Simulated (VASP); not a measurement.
VASP runs on CdI$_{2}$ (space group P-3m1) share one base input (PBE GGA, plane waves, VASP's PBE PAW potentials (set 64)) and change the settings named in each case.

### POSCAR
```
CdI2
1
    4.2219370000     0.0000000000     0.0000000000
   -2.1109680000     3.6563040000     0.0000000000
    0.0000000000     0.0000000000    28.6703850000
Cd I
4 8
Direct
  0.0000000000   0.0000000000   0.0000000000
  0.6666670000   0.3333330000   0.7499500000
  0.3333330000   0.6666670000   0.2500500000
  0.0000000000   0.0000000000   0.5000000000
  0.0000000000   0.0000000000   0.3091700000
  0.0000000000   0.0000000000   0.6908300000
  0.6666670000   0.3333330000   0.4411000000
  0.3333330000   0.6666670000   0.5589000000
  0.3333330000   0.6666670000   0.8091300000
  0.6666670000   0.3333330000   0.1908700000
  0.6666670000   0.3333330000   0.9411000000
  0.3333330000   0.6666670000   0.0589000000
```

**KPOINTS**
```
Automatic mesh
0
Gamma
5 5 1
0 0 0
```

### INCAR
```
# general
SYSTEM =CdI2
PREC   =Accurate
ENCUT  =300   # plane-wave cut-off (eV)
LREAL  =F   # projection in real space or not
LASPH  =T   # aspherical one-centre terms

# electronic loop
EDIFF  =1E-6   # SCF stop (eV)
NELM   =100
ALGO   =Normal   # blocked Davidson
LMAXMIX=4   # l cut-off of mixed one-centre charges

# smearing
ISMEAR =0
SIGMA  =0.01   # width (eV)

# functional
GGA    =PE

# ions
ISIF   =2   # forces and stress, cell fixed

# output
LWAVE  =F
LCHARG =F
```

POTCAR, in this order: Cd I (PBE.64 set). Program: vasp_std.

```tsv
change	E(σ→0) (eV/atom)	pressure (GPa)
base run	-1.8255	2.41
ENCUT = 525	-1.8266	2.42
KPOINTS 7×7×1 Γ-centred mesh	-1.8274	2.38
ISYM = 0	-1.8255	2.42
EDIFF = 1E-01	-1.8256	0.92
GGA removed, GGA_COMPAT = .FALSE., LNONCOLLINEAR = .TRUE., LSORBIT = .TRUE., MAGMOM = 0.0 0.0 0.0 0.0 0.0 0.0 0.0 0.0 0.0 0.0 0.0 0.0 0.0 0.0 0.0 0.0 0.0 0.0 0.0 0.0 0.0 0.0 0.0 0.0 0.0 0.0 0.0 0.0 0.0 0.0 0.0 0.0 0.0 0.0 0.0 0.0, POTCAR Cd I (LDA.64 set), program vasp_ncl	-2.4820	___
KPOINTS 3×3×1 Γ-centred mesh	-1.7792	2.97
```

Task: Fill in the missing entries.

Result: 
- GGA removed, GGA_COMPAT = .FALSE., LNONCOLLINEAR = .TRUE., LSORBIT = .TRUE., MAGMOM = 0.0 0.0 0.0 0.0 0.0 0.0 0.0 0.0 0.0 0.0 0.0 0.0 0.0 0.0 0.0 0.0 0.0 0.0 0.0 0.0 0.0 0.0 0.0 0.0 0.0 0.0 0.0 0.0 0.0 0.0 0.0 0.0 0.0 0.0 0.0 0.0, POTCAR Cd I (LDA.64 set), program vasp_ncl, pressure (GPa): -0.97

Energies of different potentials or functionals have different zeros.  Unless said otherwise, spin-orbit coupling is left out, though it shifts the bands of the heavy elements here.

Left out are runs that ran out of time, are held back, or changed the cell or the kind of run, fixed moments of cells without a moment, rows past the twelfth, gaps on odd meshes, pressures of charged cells and columns that move by less than the noise.

The structure comes from a computed database's CdI2 entry; how it stands against other phases isn't given here. The cell was not relaxed at this level, its lattice was scaled by up to 2.5 %.
